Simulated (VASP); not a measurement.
Level of theory: PBE GGA, VASP's PBE PAW potentials (set 64) (plane waves; VASP 6.6.1).

A VASP calculation is set up with these files.

POSCAR:
```
Si on Ag
1
    7.6805940000     0.0000000000     0.0000000000
   -3.8402970000     6.6515890000     0.0000000000
    0.0000000000     0.0000000000    31.3391640000
Ag Si
28 24
Direct
  0.0000000000   0.0000000000   0.2354801298
  0.2389884322   0.0510299163   0.3117434173
  0.1840740063   0.2384674738   0.3887014915
  0.0000000000   0.0000000000   0.4698457234
  0.1427535636   0.4285979381   0.2359691342
  0.3803937407   0.4780422627   0.3122287221
  0.3333330000   0.6666670000   0.3916066439
  0.1400473774   0.4290441522   0.4682286401
  0.2858443745   0.8572464364   0.2359691342
  0.5219577373   0.9023514779   0.3122287221
  0.4793877512   0.0934375945   0.3877043002
  0.2889967748   0.8599526226   0.4682286401
  0.4285924034   0.2862007610   0.2359372149
  0.6666670000   0.3333330000   0.3116809279
  0.6140498432   0.5206122488   0.3877043002
  0.4246197772   0.2769666197   0.4617908508
  0.5714020619   0.7141556255   0.2359691342
  0.8120414840   0.7610115678   0.3117434173
  0.7615325262   0.9456065325   0.3887014915
  0.5709558478   0.7110032252   0.4682286401
  0.7137992390   0.1423916424   0.2359372149
  0.9489700837   0.1879585160   0.3117434173
  0.9065624055   0.3859501568   0.3877043002
  0.7230333803   0.1476531576   0.4617908508
  0.8576083576   0.5714075966   0.2359372149
  0.0976485221   0.6196062593   0.3122287221
  0.0543934675   0.8159259937   0.3887014915
  0.8523468424   0.5753802228   0.4617908508
  0.6666670000   0.3333330000   0.5621396967
  0.3302711336   0.1626161964   0.5374657480
  0.4992473358   0.4978467935   0.6631316270
  0.6666670000   0.3333330000   0.6380321991
  0.3321924999   0.1660678669   0.7597864837
  0.4999319987   0.4993676436   0.7394101408
  0.6668864535   0.8352796258   0.5637347385
  0.3333330000   0.6666670000   0.5370360511
  0.5021532065   0.0014005423   0.6631316270
  0.6651732540   0.8313632313   0.6390437711
  0.3333330000   0.6666670000   0.7594704835
  0.5006323564   0.0005643552   0.7394101408
  0.1683941723   0.3331135465   0.5637347385
  0.8373838036   0.1676559372   0.5374657480
  0.9985994577   0.5007526642   0.6631316270
  0.1661909773   0.3348267460   0.6390437711
  0.8339321331   0.1661256330   0.7597864837
  0.9994356448   0.5000680013   0.7394101408
  0.1647203742   0.8316058277   0.5637347385
  0.8323440628   0.6697288664   0.5374657480
  0.0000000000   0.0000000000   0.6621394191
  0.1686367687   0.8338090227   0.6390437711
  0.8338743670   0.6678075001   0.7597864837
  0.0000000000   0.0000000000   0.7384038848
```

### INCAR
```
ALGO=Normal
DIPOL=0.5 0.5 0.5
EDIFF=1E-6
ENCUT=350
GGA=PE
IDIPOL=3
ISMEAR=1
LASPH=T
LCHARG=F
LDIPOL=T
LMAXMIX=4
LORBIT=11
LREAL=Auto
LVHAR=T
LWAVE=F
NELM=100
NELMIN=4
PREC=Normal
SIGMA=0.1
SYMPREC=1E-4
SYSTEM=Si on Ag
```

**KPOINTS**
```
kpoints
0
G
 4 4 1
0 0 0
```

POTCAR, in this order: Ag Si (PBE.64 set). Program: vasp_std. Read from the step before: WAVECAR.

Output of the run:

**OUTCAR**
```
 ion  position               nearest neighbor table
   1  0.000  0.000  0.235-   5 2.90  17 2.90   9 2.90  25 2.90  13 2.90  21 2.90  18 2.92  22 2.92
                             2 2.92
   2  0.239  0.051  0.312-  14 2.89   6 2.89  13 2.90  18 2.90  22 2.90  10 2.92   1 2.92   9 2.92
                            27 2.92  26 2.93  11 2.93   3 2.95
   3  0.184  0.238  0.389-  16 2.86  23 2.87  27 2.88  19 2.88   7 2.89  15 2.91  22 2.92   6 2.94
                             2 2.95  11 2.99   8 2.99   4 3.04
   4  0.000  0.000  0.470-  28 2.88  16 2.88  24 2.88   8 2.91  20 2.91  12 2.91   3 3.04  27 3.04
                            19 3.04  48 3.05  30 3.05  42 3.05
   5  0.143  0.429  0.236-  25 2.90  13 2.90   9 2.90  17 2.90   1 2.90  21 2.91  26 2.91   6 2.91
                            22 2.92
   6  0.380  0.478  0.312-  10 2.87  26 2.87  15 2.89   2 2.89  17 2.91   5 2.91  18 2.92  14 2.92
                            22 2.93  13 2.93   3 2.94   7 2.99
   7  0.333  0.667  0.392-  11 2.89  23 2.89  15 2.89  27 2.89  19 2.89   3 2.89  12 2.93   8 2.93
                            20 2.93  26 2.99  10 2.99   6 2.99
   8  0.140  0.429  0.468-  36 2.73  24 2.84   4 2.91  12 2.91  20 2.91   7 2.93  28 2.94  16 2.96
                             3 2.99  23 3.02  42 3.08  41 3.12
   9  0.286  0.857  0.236-  21 2.90  25 2.90   5 2.90  17 2.90   1 2.90  13 2.91  10 2.91  26 2.91
                             2 2.92
  10  0.522  0.902  0.312-   6 2.87  26 2.87  11 2.89  22 2.89   9 2.91  17 2.91   2 2.92  14 2.92
                            18 2.93  21 2.93  19 2.94   7 2.99
  11  0.479  0.093  0.388-  16 2.85  27 2.87  24 2.88  10 2.89   7 2.89  15 2.91  23 2.91  19 2.91
                            14 2.91   2 2.93   3 2.99  12 3.02
  12  0.289  0.860  0.468-  36 2.73  16 2.84   4 2.91   8 2.91  20 2.91   7 2.93  24 2.94  28 2.96
                            27 2.99  11 3.02  30 3.08  47 3.12
...
```

File OSZICAR:
```
       N       E                     dE             d eps       ncg     rms          rms(c)
DAV:   1    -0.197237064491E+03   -0.19724E+03   -0.50987E-03  2992   0.162E-01    0.159E-01
DAV:   2    -0.197671146916E+03   -0.43408E+00   -0.16866E+00  3070   0.288E+00    0.232E+00
DAV:   3    -0.197234724633E+03    0.43642E+00   -0.17292E+00  3158   0.276E+00    0.431E-02
DAV:   4    -0.197235311348E+03   -0.58671E-03   -0.37183E-03  2192   0.141E-01    0.358E-02
DAV:   5    -0.197235306790E+03    0.45574E-05   -0.34468E-04  2160   0.107E-01    0.127E-02
DAV:   6    -0.197235305175E+03    0.16155E-05   -0.42116E-05  2184   0.255E-02    0.736E-03
DAV:   7    -0.197235305291E+03   -0.11613E-06   -0.58689E-06  2000   0.440E-03
   1 F= -.19723531E+03 E0= -.19723929E+03  d E =0.119640E-01
```

### OUTCAR
```
------------------------ aborting loop because EDIFF is reached ----------------------------------------
  FORCE on cell =-STRESS in cart. coord.  units (eV):
  Direction    XX          YY          ZZ          XY          YZ          ZX
  --------------------------------------------------------------------------------------
  Total        5.5957083      5.5957074      4.8634353     -0.0000021     -0.0000000      0.0000000
  in kB        5.5996132      5.5996123      4.8668292     -0.0000021     -0.0000000      0.0000000
  external PRESSURE =       5.3553515 kB  Pullay stress =       0.0000000 kB
  volume of cell :     1601.06
      direct lattice vectors                 reciprocal lattice vectors
     7.680594000  0.000000000  0.000000000     0.130198263  0.075170008  0.000000000
    -3.840297000  6.651589000  0.000000000     0.000000000  0.150340016  0.000000000
     0.000000000  0.000000000 31.339164000     0.000000000  0.000000000  0.031908956
 POSITION                                       TOTAL-FORCE (eV/Angst)
 -----------------------------------------------------------------------------------
      0.00000      0.00000      7.37975        -0.000000      0.000000     -0.008120
      1.63960      0.33943      9.76978        -0.008755     -0.023415      0.054358
      0.49801      1.58619     12.18158         0.026317     -0.028401     -0.042126
      0.00000      0.00000     14.72457        -0.000000      0.000000     -0.058385
     -0.54951      2.85086      7.39508         0.010056     -0.005856     -0.056128
      1.08583      3.17974      9.78499         0.023121     -0.038262      0.026114
     -0.00000      4.43439     12.27262        -0.000000      0.000000     -0.066194
     -0.57201      2.85383     14.67389         0.064298      0.092206      0.011720
     -1.09663      5.70205      7.39508        -0.010099     -0.005781     -0.056128
      0.54365      6.00207      9.78499         0.021575      0.039155      0.026114
      3.32315      0.62151     12.15033        -0.015049      0.013949      0.000020
     -1.08281      5.72005     14.67389         0.047704     -0.101787      0.011720
      2.19275      1.90369      7.39408        -0.005959     -0.007849     -0.074018
      3.84030      2.21719      9.76782        -0.000000      0.000000     -0.004749
      2.71696      3.46290     12.15033         0.019605      0.006059      0.000020
      2.19770      1.84227     14.47214        -0.013846      0.068850     -0.012942
      1.64614      4.75027      7.39508         0.000043      0.011636     -0.056128
      3.31445      5.06194      9.76978        -0.015900      0.019290      0.054358
      2.21761      6.28979     12.18158         0.011438      0.036991     -0.042126
      1.65482      4.72930     14.67389        -0.112002      0.009581      0.011720
      4.93558      0.94713      7.39408         0.009777     -0.001236     -0.074018
      6.56684      1.25022      9.76978         0.024655      0.004125      0.054358
      5.48077      2.56718     12.15033        -0.004555     -0.020007      0.000020
      4.98629      0.98213     14.47214        -0.052703     -0.046415     -0.012942
      4.39257      3.80077      7.39408        -0.003818      0.009086     -0.074018
     -1.62947      4.12137      9.78499        -0.044697     -0.000892      0.026114
     -2.71562      5.42720     12.18158        -0.037754     -0.008590     -0.042126
      4.33690      3.82719     14.47214         0.066548     -0.022434     -0.012942
      3.84030      2.21719     17.61699        -0.000000      0.000000     -0.047712
      1.91218      1.08166     16.84373        -0.000447      0.003371      0.019783
      1.92264      3.31147     20.78199        -0.008489      0.025245      0.064522
      3.84030      2.21719     19.99540        -0.000000     -0.000000     -0.003369
      1.91369      1.10462     23.81107         0.024203     -0.015229      0.035112
      1.92205      3.32159     23.17250         0.014789      0.020053      0.059311
      1.91436      5.55594     17.66698        -0.051877     -0.050043     -0.138107
     -0.00000      4.43439     16.83026        -0.000000      0.000000     -0.040871
      3.85146      0.00932     20.78199        -0.017618     -0.019974      0.064522
      1.91624      5.52989     20.02710         0.004854     -0.009462      0.060319
     -0.00000      4.43439     23.80117        -0.000000      0.000000      0.018686
      3.84299      0.00375     23.17250        -0.024761      0.002781      0.059311
      0.01411      2.21573     17.66698        -0.017400      0.069949     -0.138107
      5.78776      1.11518     16.84373        -0.002696     -0.002072      0.019783
      5.74680      3.33080     20.78199         0.026107     -0.005271      0.064522
     -0.00939      2.22713     20.02710        -0.010622      0.000527      0.060319
      5.76712      1.10500     23.81107         0.001087      0.028575      0.035112
      5.75585      3.32625     23.17250         0.009972     -0.022834      0.059311
     -1.92846      5.53150     17.66698         0.069278     -0.019905     -0.138107
      3.82094      4.45476     16.84373         0.003142     -0.001298      0.019783
      0.00000      0.00000     20.75090        -0.000000      0.000000      0.104129
     -1.90684      5.54615     20.02710         0.005767      0.008935      0.060319
      3.84007      4.44198     23.81107        -0.025290     -0.013346      0.035112
      0.00000      0.00000     23.14096        -0.000000     -0.000000      0.082771
 -----------------------------------------------------------------------------------
    total drift:                               -0.000470      0.000259      0.238193
  FREE ENERGIE OF THE ION-ELECTRON SYSTEM (eV)
  ---------------------------------------------------
  free  energy   TOTEN  =      -197.2353052909 eV

  energy  without entropy=     -197.2472692972  energy(sigma->0) =     -197.23929329

 total charge

# of ion       s       p       d       tot
------------------------------------------
    1        0.427   0.213   9.172   9.812
    2        0.414   0.277   9.160   9.851
    3        0.413   0.277   9.158   9.847
    4        0.384   0.258   9.171   9.814
    5        0.425   0.215   9.172   9.812
    6        0.413   0.274   9.164   9.851
    7        0.408   0.275   9.161   9.844
    8        0.395   0.282   9.158   9.835
    9        0.425   0.215   9.172   9.812
   10        0.413   0.274   9.164   9.851
   11        0.418   0.289   9.152   9.859
   12        0.395   0.282   9.158   9.835
   13        0.426   0.213   9.174   9.814
   14        0.417   0.277   9.164   9.858
   15        0.418   0.289   9.152   9.859
   16        0.442   0.323   9.132   9.897
   17        0.425   0.215   9.172   9.812
   18        0.414   0.277   9.160   9.851
   19        0.413   0.277   9.158   9.847
   20        0.395   0.282   9.158   9.835
   21        0.426   0.213   9.174   9.814
   22        0.414   0.277   9.160   9.851
   23        0.418   0.289   9.152   9.859
   24        0.442   0.323   9.132   9.897
   25        0.426   0.213   9.174   9.814
   26        0.413   0.274   9.164   9.851
   27        0.413   0.277   9.158   9.847
   28        0.442   0.323   9.132   9.897
   29        0.766   0.896   0.000   1.661
   30        0.760   0.894   0.000   1.654
   31        0.765   0.909   0.000   1.674
   32        0.762   0.933   0.000   1.695
...
```
(Selected blocks of OUTCAR.)

### OUTCAR
```
 val. band max:        2.4961138750   @ k =   0.2500  -0.0000   0.0000

 cond. band min:       2.5310854009   @ k =   0.5000  -0.0000   0.0000


 Fermi energy:         2.5226692895

 k-point     1 :       0.0000    0.0000    0.0000
  band No.  band energies     occupation
      1      -9.3626      2.00000
      2      -8.6903      2.00000
      3      -7.7735      2.00000
      4      -7.1290      2.00000
      5      -7.1290      2.00000
      6      -7.1040      2.00000
      7      -6.6815      2.00000
      8      -6.6815      2.00000
      9      -6.6593      2.00000
     10      -5.9404      2.00000
     11      -5.9116      2.00000
     12      -5.9116      2.00000
     13      -5.0143      2.00000
     14      -4.9700      2.00000
     15      -4.9700      2.00000
     16      -4.8584      2.00000
     17      -4.4517      2.00000
     18      -4.4517      2.00000
     19      -4.4364      2.00000
     20      -4.3361      2.00000
     21      -4.3361      2.00000
     22      -4.3351      2.00000
     23      -4.2912      2.00000
     24      -3.8011      2.00000
     25      -3.5824      2.00000
     26      -3.5295      2.00000
     27      -3.3734      2.00000
     28      -3.3469      2.00000
     29      -3.3469      2.00000
     30      -3.2997      2.00000
     31      -3.2969      2.00000
     32      -3.2957      2.00000
     33      -3.2957      2.00000
     34      -3.2606      2.00000
     35      -3.2606      2.00000
     36      -3.2508      2.00000
     37      -3.2440      2.00000
     38      -3.2439      2.00000
     39      -3.2413      2.00000
     40      -3.2208      2.00000
     41      -3.2208      2.00000
     42      -3.1861      2.00000
     43      -3.1772      2.00000
     44      -3.1772      2.00000
     45      -3.0803      2.00000
     46      -3.0460      2.00000
     47      -3.0460      2.00000
     48      -3.0381      2.00000
     49      -3.0095      2.00000
     50      -3.0095      2.00000
     51      -2.9415      2.00000
...
```

This is a static run, converged electronically, on a geometry that is not fully relaxed: forces of up to 0.16 eV/Å remain. The slab is metallic; the small gap between the printed band edges comes from the coarse k-mesh.

The cell is a stack of two materials, strained to share one in-plane lattice, with vacuum above and below.
